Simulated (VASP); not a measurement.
# YTe in VASP: notebook

Runs on YTe. Level: PBEsol. Tasks: single point.

All numbers are computed with VASP 6.6.1; they aren't measurements. Logs are shortened: lines on timing, memory, paths and dates and some standing lists are left out, and cuts for length are marked.

### Step 1. The cell of the first run

The structure is cubic, space group F-43m (No. 216). The conventional cell has a = 6.685 Å, b = 6.685 Å, c = 6.685 Å, α = 90.00°, β = 90.00°, γ = 90.00°. Within 3.8 Å of Y (site symmetry -43m) lie 4 Te at 2.89 Å. Within 3.8 Å of Te (site symmetry -43m) lie 4 Y at 2.89 Å.

### Step 2. Single point, PBEsol (37.34 Å³/atom)

File INCAR:

```
SYSTEM = YTe
  PREC = Accurate
  ENCUT = 520
  EDIFF = 1E-6
  ISMEAR = 0
  SIGMA = 0.05
  LREAL = .FALSE.
  LASPH = .TRUE.
  NELM = 100
  ALGO = Normal
  ISIF = 2
  LWAVE = .FALSE.
  LCHARG = .TRUE.
  GGA = PS
  LELF = .TRUE.
  LVHAR = .TRUE.
  NBANDS = 16
```

File KPOINTS:

```
regular mesh
0
G
  8 8 8
  0 0 0
```

File POSCAR:

```
YTe
1.0
    0.0000000000      3.3423224710      3.3423224710
    3.3423224710      0.0000000000      3.3423224710
    3.3423224710      3.3423224710      0.0000000000
Y Te
1 1
Direct
    0.0000000000      0.0000000000      0.0000000000
    0.2500000000      0.2500000000      0.2500000000
```

Potentials or basis: VASP PAW PBE potentials, release 64 (Y_sv, Te).

Launch:

```sh
> cat potpaw_PBE.64/Y_sv/POTCAR potpaw_PBE.64/Te/POTCAR > POTCAR
> mpirun -np 1 vasp_std > vasp.out
```

OUTCAR:

```text
SYSTEM = YTe
   PREC = Accurate
   ENCUT = 520
   EDIFF = 1E-6
   ISMEAR = 0
   LREAL = .FALSE.
   LASPH = .TRUE.
   NELM = 100
   ISIF = 2
   GGA = PS

 ion  position               nearest neighbor table
   1  0.000  0.000  0.000-   2 2.89   2 2.89   2 2.89   2 2.89
   2  0.250  0.250  0.250-   1 2.89   1 2.89   1 2.89   1 2.89

  LATTYP: Found a face centered cubic cell.
 ALAT       =     6.6846449420

  Lattice vectors:

 A1 = (   0.0000000000,   3.3423224710,   3.3423224710)
 A2 = (   3.3423224710,   0.0000000000,   3.3423224710)
 A3 = (   3.3423224710,   3.3423224710,   0.0000000000)

Analysis of symmetry for initial positions (statically):
=====================================================================
 Subroutine PRICEL returns:
 Original cell was already a primitive cell.

 Routine SETGRP: Setting up the symmetry group for a
 face centered cubic supercell.

 Subroutine GETGRP returns: Found 24 space group operations
 (whereof 24 operations were pure point group operations)
 out of a pool of 48 trial point group operations.

The static configuration has the point symmetry T_d .

Analysis of symmetry for dynamics (positions and initial velocities):
=====================================================================
 Subroutine PRICEL returns:
 Original cell was already a primitive cell.

 Routine SETGRP: Setting up the symmetry group for a
 face centered cubic supercell.

 Subroutine GETGRP returns: Found 24 space group operations
 (whereof 24 operations were pure point group operations)
 out of a pool of 48 trial point group operations.

The dynamic configuration has the point symmetry T_d .

 Subroutine INISYM returns: Found 24 space group operations
 (whereof 24 operations are pure point group operations),
 and found     1 'primitive' translations

----------------------------------------------------------------------------------------

                                     Primitive cell

  volume of cell :      74.6750

  direct lattice vectors                    reciprocal lattice vectors
     0.000000000  3.342322471  3.342322471    -0.149596577  0.149596577  0.149596577
     3.342322471  0.000000000  3.342322471     0.149596577 -0.149596577  0.149596577
     3.342322471  3.342322471  0.000000000     0.149596577  0.149596577 -0.149596577
[... 74 lines left out ...]
 SYSTEM =  YTe
   PREC   = accura    normal or accurate (medium, high low for compatibility)
   ISTART =      0    job   : 0-new  1-cont  2-samecut
   ICHARG =      2    charge: 1-file 2-atom 10-const
   ISPIN  =      1    spin polarized calculation?
   LNONCOLLINEAR =      F non collinear calculations
   LSORBIT =      F    spin-orbit coupling
   LASPH  =      T    aspherical Exc in radial PAW
   ENCUT  =  520.0 eV  38.22 Ry    6.18 a.u.   8.79  8.79  8.79*2*pi/ulx,y,z
   NELM   =    100;   NELMIN=  2; NELMDL= -5     # of ELM steps
   EDIFF  = 0.1E-05   stopping-criterion for ELM
   LREAL  =      F    real-space projection
   EDIFFG = 0.1E-04   stopping-criterion for IOM
   NSW    =      0    number of steps for IOM
   IBRION =     -1    ionic relax: 0-MD 1-quasi-New 2-CG
   NFREE  =      0    steps in history (QN), initial steepest desc. (CG)
   ISIF   =      2    stress and relaxation
   ISYM   =      2    0-nonsym 1-usesym 2-fastsym
   POTIM  = 0.5000    time-step for ionic-motion
   TEBEG  =    0.0;   TEEND  =   0.0 temperature during run
   PSTRESS=    0.0 pullay stress
   NELECT =      17.0000    total number of electrons
   NUPDOWN=      -1.0000    fix difference up-down
   EMIN   =  10.00;   EMAX   =-10.00  energy-range for DOS
   EFERMI =   0.00;   METHOD = LEGACY
   ISMEAR =     0;   SIGMA  =   0.05  broadening in eV -4-tet -1-fermi 0-gaus
   EFERMI_NEDOS =   21; number of points for ismear=-14 and -15
   IALGO  =     38    algorithm
   IMIX   =      4    mixing-type and parameters
     AMIX     =   0.40;   BMIX     =  1.00
     AMIX_MAG =   1.60;   BMIX_MAG =  1.00
  volume/ion in A,a.u.               =      37.34       251.97
  Fermi-wavevector in a.u.,A,eV,Ry     =   0.999615  1.888999 13.595353  0.999230
  Thomas-Fermi vector in A             =   2.131917
   LORBIT       =      0    0 simple, 1 ext, 2 COOP (PROOUT), +10 PAW based schemes
   GGA     = PS    functional components
   LHFCALC =     F    Hartree Fock is set to
   AEXX    =    0.0000 exact exchange contribution
   IVDW    =     0    specifies the selected vdW correction
   LEPSILON=     F    determine dielectric tensor
   LRPA    =     F    only Hartree local field effects (RPA)
 non-spin polarized calculation
 Gauss-broadening in eV      SIGMA  =   0.05
  energy-cutoff  :      520.00
  volume of cell :       74.67
 maximum number of plane-waves:      2044
   NGX = 17   NGY = 17   NGZ = 17

 number of electron      16.9999999 magnetization

 Free energy of the ion-electron system (eV)
  ---------------------------------------------------
  ext. energy  EPLUGINS =         0.00000000
  ---------------------------------------------------
  free energy    TOTEN  =       -12.03269730 eV

  energy without entropy =      -12.03142005  energy(sigma->0) =      -12.03205868

 E-fermi :   4.3793     XC(G=0):  -8.6618

 val. band max:        4.3535553109   @ k =  -0.3750   0.2500   0.1250
 cond. band min:       4.4548326308   @ k =   0.3750   0.2500   0.1250
 fundamental gap:      0.1012773199
 Fermi energy:         4.3792691944

 k-point     1 :       0.0000    0.0000    0.0000
  band No.  band energies     occupation
      1     -39.3551      2.00000
      2     -19.3989      2.00000
      3     -19.3989      2.00000
      4     -19.3989      2.00000
      5      -8.1267      2.00000
      6       0.5788      2.00000
[... 433 lines left out ...]
      3     -19.4218      2.00000
      4     -19.4125      2.00000
      5      -7.5944      2.00000
      6      -0.1834      2.00000
[... 8 lines left out ...]
     15      10.3890      0.00000
     16      10.5909      0.00000

 [... further k-points ...]
[... 5 lines left out ...]
  --------------------------------------------------------------------------------------
  -------------------------------------------------------------------------------------
  Total        0.9078613      0.9078613      0.9078613      0.0000000      0.0000000      0.0000000
  in kB       19.4784795     19.4784795     19.4784795      0.0000000      0.0000000      0.0000000
  external PRESSURE =      19.4784795 kB  Pullay stress =       0.0000000 kB

 VOLUME and BASIS-vectors are now :
 -----------------------------------------------------------------------------
  energy-cutoff  :      520.00
  volume of cell :       74.67
      direct lattice vectors                 reciprocal lattice vectors
     0.000000000  3.342322471  3.342322471    -0.149596577  0.149596577  0.149596577
     3.342322471  0.000000000  3.342322471     0.149596577 -0.149596577  0.149596577
     3.342322471  3.342322471  0.000000000     0.149596577  0.149596577 -0.149596577

 POSITION                                       TOTAL-FORCE (eV/Angst)
 -----------------------------------------------------------------------------------
      0.00000      0.00000      0.00000        -0.000000     -0.000000     -0.000000
      1.67116      1.67116      1.67116         0.000000      0.000000      0.000000
 -----------------------------------------------------------------------------------
    total drift:                                0.000000      0.000000      0.000000

  FREE ENERGIE OF THE ION-ELECTRON SYSTEM (eV)
  ---------------------------------------------------
  free  energy   TOTEN  =       -12.0326972973 eV

  energy  without entropy=      -12.0314200533  energy(sigma->0) =      -12.03205868
```

OSZICAR:

```text
N       E                     dE             d eps       ncg     rms          rms(c)
DAV:   1     0.590126546936E+02    0.59013E+02   -0.72683E+03   928   0.904E+02
DAV:   2    -0.893369942197E+01   -0.67946E+02   -0.64253E+02  1248   0.185E+02
DAV:   3    -0.124307020250E+02   -0.34970E+01   -0.34690E+01  1352   0.325E+01
DAV:   4    -0.125923631305E+02   -0.16166E+00   -0.16163E+00  1312   0.683E+00
DAV:   5    -0.125934014782E+02   -0.10383E-02   -0.10383E-02  1360   0.592E-01    0.249E+01
DAV:   6    -0.120804104179E+02    0.51299E+00   -0.70036E-01  1088   0.449E+00    0.172E+01
DAV:   7    -0.120610839209E+02    0.19326E-01   -0.57335E-01  1200   0.407E+00    0.263E+00
DAV:   8    -0.120335883698E+02    0.27496E-01   -0.19356E-01  1016   0.248E+00    0.424E-01
DAV:   9    -0.120329601068E+02    0.62826E-03   -0.85854E-03  1168   0.609E-01    0.236E-01
DAV:  10    -0.120326987463E+02    0.26136E-03   -0.90044E-04  1192   0.171E-01    0.183E-01
DAV:  11    -0.120326946944E+02    0.40519E-05   -0.13627E-04  1112   0.957E-02    0.448E-02
DAV:  12    -0.120326967778E+02   -0.20834E-05   -0.80954E-06  1360   0.162E-02    0.431E-02
DAV:  13    -0.120326982126E+02   -0.14348E-05   -0.16619E-05  1360   0.228E-02    0.185E-02
DAV:  14    -0.120326972973E+02    0.91531E-06   -0.26676E-06  1120   0.107E-02
   1 F= -.12032697E+02 E0= -.12032059E+02  d E =-.127724E-02
```

stdout:

```text
POSCAR found type information on POSCAR Y Te
 POSCAR found :  2 types and       2 ions
 scaLAPACK will be used
 -----------------------------------------------------------------------------
|                                                                             |
|                                                                             |
|     You enforced a specific xc type in the INCAR file but a different       |
|     I HOPE YOU KNOW WHAT YOU ARE DOING!                                     |
|                                                                             |
 -----------------------------------------------------------------------------

 LDA part: xc-table for (Slater+PW92), standard interpolation
 POSCAR, INCAR and KPOINTS ok, starting setup
 FFT: planning ... GRIDC
 FFT: planning ... GRID_SOFT
 FFT: planning ... GRID
 WAVECAR not read
 entering main loop
```

It used 150 s of CPU time on 1 thread of AMD EPYC 7R13 Processor (Zen 3), with other jobs on the host.

What came out:

- Free energy: -12.0327 eV
- Pressure: 1.9 GPa
- Band gap on the k mesh: zero (an odd number of electrons rules out a gap without spin polarisation)

Caveat: the PAW data sets were made with another functional, which shifts forces and pressure a little; spin-orbit coupling is left out, which moves the levels of the heavy elements.

### Step 3. Single point, PBEsol (38.12 Å³/atom)

This run uses another cell than the first one, of 38.12 Å³/atom.

File INCAR:

```
ALGO = Normal
EDIFF = 1E-7
ENCUT = 520
GGA = PS
ISIF = 2
ISMEAR = 0
LASPH = T
LCHARG = F
LREAL = F
LWAVE = F
NBANDS = 16
NELM = 80
PREC = Accurate
SIGMA = 0.05
```

File KPOINTS:

```
k-points
0
Gamma
  8 8 8
```

File POSCAR:

```
YTe
1.0
    0.0000000000      3.3653736992      3.3653736992
    3.3653736992      0.0000000000      3.3653736992
    3.3653736992      3.3653736992      0.0000000000
Y Te
1 1
Direct
    0.0000000000      0.0000000000      0.0000000000
    0.2500000000      0.2500000000      0.2500000000
```

Potentials or basis: VASP PAW PBE potentials, release 64 (Y_sv, Te).

Launch:

```sh
> cat potpaw_PBE.64/Y_sv/POTCAR potpaw_PBE.64/Te/POTCAR > POTCAR
> mpirun -np 1 vasp_std > vasp.out
```

OUTCAR:

```text
EDIFF = 1E-7
   ENCUT = 520
   GGA = PS
   ISIF = 2
   ISMEAR = 0
   LASPH = T
   LREAL = F
   NELM = 80
   PREC = Accurate

 ion  position               nearest neighbor table
   1  0.000  0.000  0.000-   2 2.91   2 2.91   2 2.91   2 2.91
   2  0.250  0.250  0.250-   1 2.91   1 2.91   1 2.91   1 2.91

  LATTYP: Found a face centered cubic cell.
 ALAT       =     6.7307473984

  Lattice vectors:

 A1 = (   0.0000000000,   3.3653736992,   3.3653736992)
 A2 = (   3.3653736992,   0.0000000000,   3.3653736992)
 A3 = (   3.3653736992,   3.3653736992,   0.0000000000)
[... 624 lines left out ...]
      4     -19.5962      2.00000
      5      -7.7063      2.00000
      6      -0.2831      2.00000
[... 8 lines left out ...]
     15      10.1344      0.00000
     16      10.3248      0.00000

 [... further k-points ...]
[... 5 lines left out ...]
  --------------------------------------------------------------------------------------
  -------------------------------------------------------------------------------------
  Total        0.4436413      0.4436413      0.4436413      0.0000000     -0.0000000      0.0000000
  in kB        9.3242234      9.3242234      9.3242234      0.0000000     -0.0000000      0.0000000
  external PRESSURE =       9.3242234 kB  Pullay stress =       0.0000000 kB

 VOLUME and BASIS-vectors are now :
 -----------------------------------------------------------------------------
  energy-cutoff  :      520.00
  volume of cell :       76.23
      direct lattice vectors                 reciprocal lattice vectors
     0.000000000  3.365373699  3.365373699    -0.148571910  0.148571910  0.148571910
     3.365373699  0.000000000  3.365373699     0.148571910 -0.148571910  0.148571910
     3.365373699  3.365373699  0.000000000     0.148571910  0.148571910 -0.148571910

 POSITION                                       TOTAL-FORCE (eV/Angst)
 -----------------------------------------------------------------------------------
      0.00000      0.00000      0.00000        -0.000000     -0.000000     -0.000000
      1.68269      1.68269      1.68269         0.000000      0.000000      0.000000
 -----------------------------------------------------------------------------------
    total drift:                                0.000000      0.000000      0.000000

  FREE ENERGIE OF THE ION-ELECTRON SYSTEM (eV)
  ---------------------------------------------------
  free  energy   TOTEN  =       -12.0467011530 eV

  energy  without entropy=      -12.0454609035  energy(sigma->0) =      -12.04608103
```

OSZICAR:

```text
N       E                     dE             d eps       ncg     rms          rms(c)
DAV:   1     0.593804931531E+02    0.59380E+02   -0.71718E+03   936   0.900E+02
DAV:   2    -0.871152869619E+01   -0.68092E+02   -0.64564E+02  1208   0.184E+02
DAV:   3    -0.124684785375E+02   -0.37569E+01   -0.37197E+01  1352   0.333E+01
DAV:   4    -0.126230436907E+02   -0.15457E+00   -0.15452E+00  1240   0.680E+00
DAV:   5    -0.126249935406E+02   -0.19498E-02   -0.19496E-02  1392   0.700E-01    0.240E+01
DAV:   6    -0.120963653443E+02    0.52863E+00   -0.72521E-01  1032   0.452E+00    0.168E+01
DAV:   7    -0.120747776633E+02    0.21588E-01   -0.57652E-01  1216   0.405E+00    0.274E+00
DAV:   8    -0.120478162872E+02    0.26961E-01   -0.19797E-01  1016   0.249E+00    0.420E-01
DAV:   9    -0.120470213318E+02    0.79496E-03   -0.87032E-03  1168   0.609E-01    0.243E-01
DAV:  10    -0.120467067896E+02    0.31454E-03   -0.98403E-04  1192   0.176E-01    0.192E-01
DAV:  11    -0.120466986075E+02    0.81821E-05   -0.17194E-04  1160   0.104E-01    0.554E-02
DAV:  12    -0.120467009918E+02   -0.23843E-05   -0.88589E-06  1296   0.184E-02    0.535E-02
DAV:  13    -0.120467028243E+02   -0.18325E-05   -0.23278E-05  1400   0.269E-02    0.255E-02
DAV:  14    -0.120467015005E+02    0.13238E-05   -0.30196E-06  1096   0.113E-02    0.131E-02
DAV:  15    -0.120467011074E+02    0.39312E-06   -0.81351E-07  1424   0.533E-03    0.505E-03
DAV:  16    -0.120467011530E+02   -0.45629E-07   -0.37309E-08   672   0.144E-03
   1 F= -.12046701E+02 E0= -.12046081E+02  d E =-.124025E-02
```

stdout:

```text
POSCAR found type information on POSCAR Y Te
 POSCAR found :  2 types and       2 ions
 scaLAPACK will be used
 -----------------------------------------------------------------------------
|                                                                             |
|                                                                             |
|     You enforced a specific xc type in the INCAR file but a different       |
|     I HOPE YOU KNOW WHAT YOU ARE DOING!                                     |
|                                                                             |
 -----------------------------------------------------------------------------

 LDA part: xc-table for (Slater+PW92), standard interpolation
 POSCAR, INCAR and KPOINTS ok, starting setup
 FFT: planning ... GRIDC
 FFT: planning ... GRID_SOFT
 FFT: planning ... GRID
 WAVECAR not read
 entering main loop
```

It used 89 s of CPU time on 1 thread of AMD EPYC 7R13 Processor (Zen 3), with other jobs on the host.

What came out:

```
Free energy            : -12.0467 eV
Pressure               : 0.9 GPa
Band gap on the k mesh : zero (an odd number of electrons rules out a gap without spin polarisation)
```

Levels at points of the mesh, in eV from the Fermi level:
```csv
k point,band 6,band 7,band 8,band 9,band 10,band 11
"(0.00, 0.00, 0.00)",-3.77,-3.77,-3.77,0.10,0.83,0.83
"(0.50, 0.00, 0.00)",-4.75,-3.56,-3.56,0.76,1.06,1.06
"(0.50, 0.50, 0.00)",-4.96,-3.33,-3.33,-0.72,0.59,1.62
```

Caveat: the PAW data sets were made with another functional, which shifts forces and pressure a little; spin-orbit coupling is left out, which moves the levels of the heavy elements.

### Step 4. Single point, PBEsol (39.67 Å³/atom)

This run uses another cell than the first one, of 39.67 Å³/atom.

File INCAR:

```
SYSTEM = YTe
PREC = Accurate
ENCUT = 520
EDIFF = 1E-6
ISMEAR = 0
SIGMA = 0.05
LREAL = .False.
LASPH = .True.
NELM = 80
ALGO = Normal
ISIF = 2
LWAVE = .False.
LCHARG = .False.
GGA = PS
NBANDS = 16
```

File KPOINTS:

```
Automatic mesh
0
Gamma
  8 8 8
  0 0 0
```

File POSCAR:

```
YTe
1.0
    0.0000000000      3.4105518915      3.4105518915
    3.4105518915      0.0000000000      3.4105518915
    3.4105518915      3.4105518915      0.0000000000
Y Te
1 1
Direct
    0.0000000000      0.0000000000      0.0000000000
    0.2500000000      0.2500000000      0.2500000000
```

Launch:

```sh
> cat potpaw_PBE.64/Y_sv/POTCAR potpaw_PBE.64/Te/POTCAR > POTCAR
> mpirun -np 1 vasp_std > vasp.out
```

It used 130 s of CPU time on 1 thread of AMD EPYC 7R13 Processor (Zen 3), on a shared host.

Results (log left out):

- Free energy: -12.0473 eV
- Pressure: -0.8 GPa
- Band gap on the k mesh: zero (an odd number of electrons rules out a gap without spin polarisation)

Levels at points of the mesh, in eV from the Fermi level:
| k point | band 5 | band 6 | band 7 | band 8 | band 9 | band 10 | band 11 | band 12 | band 13 | band 14 |
| --- | --- | --- | --- | --- | --- | --- | --- | --- | --- | --- |
| (0.00, 0.00, 0.00) | -12.37 | -3.72 | -3.72 | -3.72 | -0.01 | 0.80 | 0.80 | 3.72 | 3.72 | 3.72 |
| (0.50, 0.00, 0.00) | -11.98 | -4.68 | -3.52 | -3.52 | 0.71 | 1.01 | 1.01 | 2.13 | 2.19 | 2.19 |
| (0.50, 0.50, 0.00) | -11.85 | -4.87 | -3.33 | -3.33 | -0.67 | 0.53 | 1.55 | 1.62 | 1.62 | 4.78 |

Caveat: the PAW data sets were made with another functional, which shifts forces and pressure a little; spin-orbit coupling is left out, which moves the levels of the heavy elements.

(Part 1 of 2 ends here.)
